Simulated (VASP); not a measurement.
# HfTaN3 (C222_1) in VASP: notebook

Runs on HfTaN3. Level: PBE. Tasks: equation of state.

Everything below comes from runs of VASP 6.6.1. Logs are shortened: lines on timing, memory, paths and dates and some standing lists are left out, and cuts for length are marked.

## 1. The crystal as given

The structure is orthorhombic, space group C222_1 (No. 20). The conventional cell has a = 3.059 Å, b = 9.907 Å, c = 7.397 Å, α = 90.00°, β = 90.00°, γ = 90.00°. Hf (site symmetry 2) is surrounded by 6 N at 2.13 to 2.35 Å. Around Ta (site symmetry 2) lie 6 N at 1.99 to 2.27 Å. N (site symmetry 2) is surrounded by 2 Ta at 2.07 Å and 2 Hf at 2.13 Å. Around N (site symmetry 1) lie 2 Ta at 1.99 to 2.27 Å.

The cell was built by a generator and needn't be a form met in nature.

## 2. Equation of state, PBE, 11.21 Å³/atom

File INCAR:

```
  PREC = Accurate
  ENCUT = 520
  EDIFF = 1E-6
  ISMEAR = 0
  SIGMA = 0.1
  LREAL = F
  LASPH = T
  NELM = 100
  ALGO = Normal
  ISIF = 4
  LWAVE = F
  LCHARG = F
  GGA = PE
  IBRION = 2
  NSW = 30
  EDIFFG = -0.02
  KPAR = 8
```

File KPOINTS:

```
Automatic mesh
0
Gamma
  10 10 4
```

File POSCAR:

```
HfTaN3
1.0
    1.5293600000     -4.9536400000      0.0000000000
    1.5293600000      4.9536400000      0.0000000000
    0.0000000000      0.0000000000      7.3970900000
Hf Ta N
2 2 6
Direct
    0.7583600000      0.2416400000      0.7500000000
    0.2416400000      0.7583600000      0.2500000000
    0.4327760000      0.4327760000      0.5000000000
    0.5672240000      0.5672240000      0.0000000000
    0.4080860000      0.5919140000      0.7500000000
    0.5919140000      0.4080860000      0.2500000000
    0.1364190000      0.8579050000      0.5713870000
    0.1420950000      0.8635810000      0.9286130000
    0.8635810000      0.1420950000      0.0713870000
    0.8579050000      0.1364190000      0.4286130000
```

Potentials or basis: VASP PAW PBE potentials, release 64 (Hf_pv, Ta_pv, N).

Launch:

```sh
cat potpaw_PBE.64/Hf_pv/POTCAR potpaw_PBE.64/Ta_pv/POTCAR potpaw_PBE.64/N/POTCAR > POTCAR
mpirun -np 8 vasp_std > vasp.out
```

OUTCAR:

```text
PREC = Accurate
   ENCUT = 520
   EDIFF = 1E-6
   ISMEAR = 0
   LREAL = F
   LASPH = T
   NELM = 100
   ISIF = 4
   GGA = PE
   IBRION = 2
   NSW = 30
   EDIFFG = -0.02

 ion  position               nearest neighbor table
   1  0.758  0.242  0.750-   5 2.13   5 2.13   7 2.33   8 2.33   7 2.35   8 2.35  10 2.58   9 2.58
                             4 3.16   3 3.16   4 3.30   3 3.30   4 3.49   3 3.49
   2  0.242  0.758  0.250-   6 2.13   6 2.13   9 2.33  10 2.33  10 2.35   9 2.35   8 2.58   7 2.58
                             4 3.16   3 3.16   4 3.30   3 3.30   4 3.49   3 3.49
   3  0.433  0.433  0.500-   7 1.99  10 1.99   5 2.07   6 2.07   7 2.27  10 2.27   1 3.16   2 3.16
                             1 3.30   2 3.30   1 3.49   2 3.49
   4  0.567  0.567  0.000-   8 1.99   9 1.99   5 2.07   6 2.07   8 2.27   9 2.27   1 3.16   2 3.16
                             1 3.30   2 3.30   1 3.49   2 3.49
   5  0.408  0.592  0.750-   3 2.07   4 2.07   1 2.13   1 2.13
   6  0.592  0.408  0.250-   3 2.07   4 2.07   2 2.13   2 2.13
   7  0.136  0.858  0.571-   3 1.99   3 2.27   1 2.33   1 2.35   2 2.58
   8  0.142  0.864  0.929-   4 1.99   4 2.27   1 2.33   1 2.35   2 2.58
   9  0.864  0.142  0.071-   4 1.99   4 2.27   2 2.33   2 2.35   1 2.58
  10  0.858  0.136  0.429-   3 1.99   3 2.27   2 2.33   2 2.35   1 2.58

  LATTYP: Found a base centered orthorhombic cell.
 ALAT       =     3.0587200000
 B/A-ratio  =     3.2390280902
 C/A-ratio  =     2.4183612753

  Lattice vectors:

 A1 = (   1.5293600000,  -4.9536400000,   0.0000000000)
 A2 = (   1.5293600000,   4.9536400000,   0.0000000000)
 A3 = (   0.0000000000,   0.0000000000,   7.3970900000)

Analysis of symmetry for initial positions (statically):
=====================================================================
 Subroutine PRICEL returns:
 Original cell was already a primitive cell.

 Routine SETGRP: Setting up the symmetry group for a
 base centered orthorhombic supercell.

 Subroutine GETGRP returns: Found  4 space group operations
 (whereof  2 operations were pure point group operations)
 out of a pool of  8 trial point group operations.

The static configuration has the point symmetry C_2 .
 The point group associated with its full space group is D_2 .

Analysis of symmetry for dynamics (positions and initial velocities):
=====================================================================
 Subroutine PRICEL returns:
 Original cell was already a primitive cell.

 Routine SETGRP: Setting up the symmetry group for a
 base centered orthorhombic supercell.

 Subroutine GETGRP returns: Found  4 space group operations
 (whereof  2 operations were pure point group operations)
 out of a pool of  8 trial point group operations.

The dynamic configuration has the point symmetry C_2 .
 The point group associated with its full space group is D_2 .

 Subroutine INISYM returns: Found  4 space group operations
 (whereof  2 operations are pure point group operations),
 and found     1 'primitive' translations

----------------------------------------------------------------------------------------

                                     Primitive cell

  volume of cell :     112.0792

  direct lattice vectors                    reciprocal lattice vectors
     1.529360000 -4.953640000  0.000000000     0.326934142 -0.100935877  0.000000000
     1.529360000  4.953640000  0.000000000     0.326934142  0.100935877  0.000000000
     0.000000000  0.000000000  7.397090000     0.000000000  0.000000000  0.135188297

  length of vectors
     5.184350611  5.184350611  7.397090000     0.342160759  0.342160759  0.135188297

  position of ions in fractional coordinates (direct lattice)
     0.758360000  0.241640000  0.750000000
     0.241640000  0.758360000  0.250000000
     0.432776000  0.432776000  0.500000000
     0.567224000  0.567224000  0.000000000
     0.408086000  0.591914000  0.750000000
     0.591914000  0.408086000  0.250000000
     0.136419000  0.857905000  0.571387000
     0.142095000  0.863581000  0.928613000
     0.863581000  0.142095000  0.071387000
     0.857905000  0.136419000  0.428613000

  ion indices of the primitive-cell ions
   primitive index   ion index
                 1           1
                 2           2
                 3           3
                 4           4
                 5           5
                 6           6
                 7           7
                 8           8
                 9           9
                10          10

----------------------------------------------------------------------------------------

 KPOINTS: Automatic mesh

Automatic generation of k-mesh.
 Grid dimensions read from file:
 generate k-points for:   10   10    4

 Generating k-lattice:

  Cartesian coordinates                     Fractional coordinates (reciprocal lattice)
     0.032693414 -0.010093588  0.000000000     0.100000000  0.000000000  0.000000000
     0.032693414  0.010093588  0.000000000     0.000000000  0.100000000  0.000000000
     0.000000000  0.000000000  0.033797074     0.000000000  0.000000000  0.250000000

  Length of vectors
     0.034216076  0.034216076  0.033797074

  Shift w.r.t. Gamma in fractional coordinates (k-lattice)
     0.000000000  0.000000000  0.000000000

 Subroutine IBZKPT returns following result:
 ===========================================

 Found     93 irreducible k-points:

 Following reciprocal coordinates:
            Coordinates               Weight
  0.000000  0.000000  0.000000      1.000000
  0.100000 -0.000000  0.000000      4.000000
  0.200000 -0.000000  0.000000      4.000000
  0.300000 -0.000000  0.000000      4.000000
  0.400000  0.000000  0.000000      4.000000
  0.500000 -0.000000  0.000000      2.000000
[... 16 lines left out ...]
  0.300000  0.300000  0.000000      2.000000
  0.400000  0.300000  0.000000      4.000000
 [... further k-points ...]
   k-points           NKPTS =     93   k-points in BZ     NKDIM =     93   number of bands    NBANDS=     43
   number of dos      NEDOS =    301   number of ions     NIONS =     10
   total plane-waves  NPLWV =  89600
   dimension x,y,z NGX =    40 NGY =   40 NGZ =   56
   dimension x,y,z NGXF=    80 NGYF=   80 NGZF=  112
   ions per type =               2   2   6
   NGX,Y,Z   is equivalent  to a cutoff of  12.83, 12.83, 12.59 a.u.
   NGXF,Y,Z  is equivalent  to a cutoff of  25.65, 25.65, 25.17 a.u.
 SYSTEM =  unknown system
   PREC   = accura    normal or accurate (medium, high low for compatibility)
   ISTART =      0    job   : 0-new  1-cont  2-samecut
   ICHARG =      2    charge: 1-file 2-atom 10-const
   ISPIN  =      1    spin polarized calculation?
   LNONCOLLINEAR =      F non collinear calculations
   LSORBIT =      F    spin-orbit coupling
   LASPH  =      T    aspherical Exc in radial PAW
   ENCUT  =  520.0 eV  38.22 Ry    6.18 a.u.   9.64  9.64 13.75*2*pi/ulx,y,z
   NELM   =    100;   NELMIN=  2; NELMDL= -5     # of ELM steps
   EDIFF  = 0.1E-05   stopping-criterion for ELM
   LREAL  =      F    real-space projection
   EDIFFG = -.2E-01   stopping-criterion for IOM
   NSW    =     30    number of steps for IOM
   IBRION =      2    ionic relax: 0-MD 1-quasi-New 2-CG
   NFREE  =      1    steps in history (QN), initial steepest desc. (CG)
   ISIF   =      4    stress and relaxation
   ISYM   =      2    0-nonsym 1-usesym 2-fastsym
   POTIM  = 0.5000    time-step for ionic-motion
   TEBEG  =    0.0;   TEEND  =   0.0 temperature during run
   PSTRESS=    0.0 pullay stress
   NELECT =      72.0000    total number of electrons
   NUPDOWN=      -1.0000    fix difference up-down
   EMIN   =  10.00;   EMAX   =-10.00  energy-range for DOS
   EFERMI =   0.00;   METHOD = LEGACY
   ISMEAR =     0;   SIGMA  =   0.10  broadening in eV -4-tet -1-fermi 0-gaus
   EFERMI_NEDOS =   21; number of points for ismear=-14 and -15
   IALGO  =     38    algorithm
   IMIX   =      4    mixing-type and parameters
     AMIX     =   0.40;   BMIX     =  1.00
     AMIX_MAG =   1.60;   BMIX_MAG =  1.00
  volume/ion in A,a.u.               =      11.21        75.63
  Fermi-wavevector in a.u.,A,eV,Ry     =   1.412572  2.669374 27.148522  1.995360
  Thomas-Fermi vector in A             =   2.534307
   LORBIT       =      0    0 simple, 1 ext, 2 COOP (PROOUT), +10 PAW based schemes
   GGA     = PE    functional components
   LHFCALC =     F    Hartree Fock is set to
   AEXX    =    0.0000 exact exchange contribution
   IVDW    =     0    specifies the selected vdW correction
   LEPSILON=     F    determine dielectric tensor
   LRPA    =     F    only Hartree local field effects (RPA)
 conjugate gradient relaxation of ions
 non-spin polarized calculation
 Gauss-broadening in eV      SIGMA  =   0.10
  energy-cutoff  :      520.00
  volume of cell :      112.08
 maximum number of plane-waves:      3042
   NGX = 19   NGY = 19   NGZ = 27

 number of electron      71.9999989 magnetization

 Free energy of the ion-electron system (eV)
  ---------------------------------------------------
  ext. energy  EPLUGINS =         0.00000000
  ---------------------------------------------------
  free energy    TOTEN  =      -106.66298806 eV

  energy without entropy =     -106.66212006  energy(sigma->0) =     -106.66255406

 E-fermi :   5.9235     XC(G=0): -12.3776

 val. band max:        5.8620573574   @ k =  -0.2000   0.2000   0.0000
 cond. band min:       5.9754346652   @ k =  -0.1000   0.1000   0.0000
 fundamental gap:      0.1133773079
 Fermi energy:         5.9235319457

 k-point     1 :       0.0000    0.0000    0.0000
  band No.  band energies     occupation
      1     -28.9684      2.00000
      2     -28.9506      2.00000
      3     -28.9082      2.00000
      4     -28.8111      2.00000
      5     -28.6601      2.00000
      6     -28.6569      2.00000
[... 35 lines left out ...]
     42       9.4878      0.00000
     43       9.5153      0.00000
[... 1017 lines left out ...]
      3     -28.9051      2.00000
      4     -28.8996      2.00000
      5     -28.8788      2.00000
      6     -28.7810      2.00000
[... 35 lines left out ...]
     42       9.6100      0.00000
     43       9.9492      0.00000

 [... further k-points ...]

------------------------ aborting loop because EDIFF is reached ----------------------------------------

  FORCE on cell =-STRESS in cart. coord.  units (eV):
  Direction    XX          YY          ZZ          XY          YZ          ZX
  --------------------------------------------------------------------------------------
  -------------------------------------------------------------------------------------
  Total        0.0075917      0.0104144     -0.0014048      0.0000000      0.0000000      0.0000000
  in kB        0.1085234      0.1488745     -0.0200820      0.0000000      0.0000000      0.0000000
  external PRESSURE =       0.0791053 kB  Pullay stress =       0.0000000 kB

 VOLUME and BASIS-vectors are now :
 -----------------------------------------------------------------------------
  energy-cutoff  :      520.00
  volume of cell :      112.08
      direct lattice vectors                 reciprocal lattice vectors
     1.529360000 -4.953640000  0.000000000     0.326934142 -0.100935877  0.000000000
     1.529360000  4.953640000  0.000000000     0.326934142  0.100935877  0.000000000
     0.000000000  0.000000000  7.397090000     0.000000000  0.000000000  0.135188297

 POSITION                                       TOTAL-FORCE (eV/Angst)
 -----------------------------------------------------------------------------------
      1.52936     -2.55964      5.54782         0.000000      0.002042     -0.000000
      1.52936      2.55964      1.84927         0.000000     -0.002042     -0.000000
      1.32374      0.00000      3.69855        -0.003084     -0.000000     -0.000000
      1.73498      0.00000      0.00000         0.003084     -0.000000     -0.000000
      1.52936      0.91062      5.54782         0.000000     -0.001382     -0.000000
      1.52936     -0.91062      1.84927         0.000000      0.001382     -0.000000
      1.52068      3.57398      4.22660        -0.001101      0.000600      0.001931
      1.53804      3.57398      6.86903         0.001101      0.000600     -0.001931
      1.53804     -3.57398      0.52806         0.001101     -0.000600      0.001931
      1.52068     -3.57398      3.17049        -0.001101     -0.000600     -0.001931
 -----------------------------------------------------------------------------------
    total drift:                                0.000000     -0.000000     -0.000000

  FREE ENERGIE OF THE ION-ELECTRON SYSTEM (eV)
  ---------------------------------------------------
  free  energy   TOTEN  =      -106.6629880563 eV

  energy  without entropy=     -106.6621200625  energy(sigma->0) =     -106.66255406

 reached required accuracy - stopping structural energy minimisation
```

It took 56 s on 8 MPI ranks of Intel Xeon Platinum 8559C (Emerald Rapids), shared host; peak memory 0.57 GiB.

Results:

```
Free energy            : -106.6630 eV
Pressure               : 0.0 GPa
Largest force          : 0.003 eV/Å
Band gap on the k mesh : none (metal or under the smearing width)
```

## 3. Equation of state, PBE, 10.87 Å³/atom (volume scaled by 0.97)

INCAR is that of step 2.

KPOINTS is that of step 2.

Changes to POSCAR since step 2:

```diff
@@ -2,5 +2,5 @@
 1.0
-    1.5293600000     -4.9536400000      0.0000000000
-    1.5293600000      4.9536400000      0.0000000000
-    0.0000000000      0.0000000000      7.3970900000
+    1.5139108629     -4.9035998111      0.0000000000
+    1.5139108629      4.9035998111      0.0000000000
+    0.0000000000      0.0000000000      7.3223668104
 Hf Ta N
```

Potentials or basis: VASP PAW PBE potentials, release 64 (Hf_pv, Ta_pv, N).

Launch:

```sh
cat potpaw_PBE.64/Hf_pv/POTCAR potpaw_PBE.64/Ta_pv/POTCAR potpaw_PBE.64/N/POTCAR > POTCAR
mpirun -np 8 vasp_std > vasp.out
```

Run time: 3.2 min. Hardware: 8 MPI ranks of Intel Xeon Platinum 8559C (Emerald Rapids), shared host; peak memory 0.63 GiB.

Results (log left out):

| Quantity | Value |
| --- | --- |
| Free energy | -106.5784 eV |
| Pressure | 8.0 GPa |
| Largest force | 0.019 eV/Å |
| Band gap on the k mesh | none (metal or under the smearing width) |

## 4. Equation of state, PBE, 11.54 Å³/atom (volume scaled by 1.03)

INCAR is that of step 3.

KPOINTS is that of step 3.

Changes to POSCAR since step 3:

```diff
@@ -2,5 +2,5 @@
 1.0
-    1.5139108629     -4.9035998111      0.0000000000
-    1.5139108629      4.9035998111      0.0000000000
-    0.0000000000      0.0000000000      7.3223668104
+    1.5445031631     -5.0026891305      0.0000000000
+    1.5445031631      5.0026891305      0.0000000000
+    0.0000000000      0.0000000000      7.4703332782
 Hf Ta N
```

Launch:

```sh
cat potpaw_PBE.64/Hf_pv/POTCAR potpaw_PBE.64/Ta_pv/POTCAR potpaw_PBE.64/N/POTCAR > POTCAR
mpirun -np 8 vasp_std > vasp.out
```

It took 3.3 min on 8 MPI ranks of Intel Xeon Platinum 8559C (Emerald Rapids), shared host; peak memory 0.61 GiB.

It converged, with:

- Free energy: -106.5940 eV
- Pressure: -6.6 GPa
- Largest force: 0.011 eV/Å
- Band gap on the k mesh: none (metal or under the smearing width)

## 5. Equation of state, PBE, 10.54 Å³/atom (volume scaled by 0.94)

INCAR is that of step 4.

KPOINTS is that of step 4.

Changes to POSCAR since step 4:

```diff
@@ -2,5 +2,5 @@
 1.0
-    1.5445031631     -5.0026891305      0.0000000000
-    1.5445031631      5.0026891305      0.0000000000
-    0.0000000000      0.0000000000      7.4703332782
+    1.4981398112     -4.8525169316      0.0000000000
+    1.4981398112      4.8525169316      0.0000000000
+    0.0000000000      0.0000000000      7.2460866089
 Hf Ta N
```

Launch:

```sh
cat potpaw_PBE.64/Hf_pv/POTCAR potpaw_PBE.64/Ta_pv/POTCAR potpaw_PBE.64/N/POTCAR > POTCAR
mpirun -np 8 vasp_std > vasp.out
```

Run time: 5.4 min. Hardware: 8 MPI ranks of Intel Xeon Platinum 8559C (Emerald Rapids), shared host; peak memory 0.59 GiB.

Results (log left out):

```yaml
Free_energy: -106.3122 eV
Pressure: 17.4 GPa
Largest_force: 0.014 eV/Å
Band_gap_on_the_k_mesh: none (metal or under the smearing width)
```

## 6. Equation of state, PBE, 11.88 Å³/atom (volume scaled by 1.06)

INCAR is that of step 5.

KPOINTS is that of step 5.

Changes to POSCAR since step 5:

```diff
@@ -2,5 +2,5 @@
 1.0
-    1.4981398112     -4.8525169316      0.0000000000
-    1.4981398112      4.8525169316      0.0000000000
-    0.0000000000      0.0000000000      7.2460866089
+    1.5593550661     -5.0507948617      0.0000000000
+    1.5593550661      5.0507948617      0.0000000000
+    0.0000000000      0.0000000000      7.5421678126
 Hf Ta N
```

Potentials or basis: VASP PAW PBE potentials, release 64 (Hf_pv, Ta_pv, N).

Launch:

```sh
cat potpaw_PBE.64/Hf_pv/POTCAR potpaw_PBE.64/Ta_pv/POTCAR potpaw_PBE.64/N/POTCAR > POTCAR
mpirun -np 8 vasp_std > vasp.out
```

It took 3.3 min on 8 MPI ranks of Intel Xeon Platinum 8559C (Emerald Rapids), shared host; peak memory 0.61 GiB.

It converged, with:

```yaml
Free_energy: -106.3974 eV
Pressure: -12.2 GPa
Largest_force: 0.020 eV/Å
Band_gap_on_the_k_mesh: 0.21 eV, indirect (least direct gap 0.68 eV)
```

Caveat: spin-orbit coupling is left out, which moves the levels of the heavy elements.
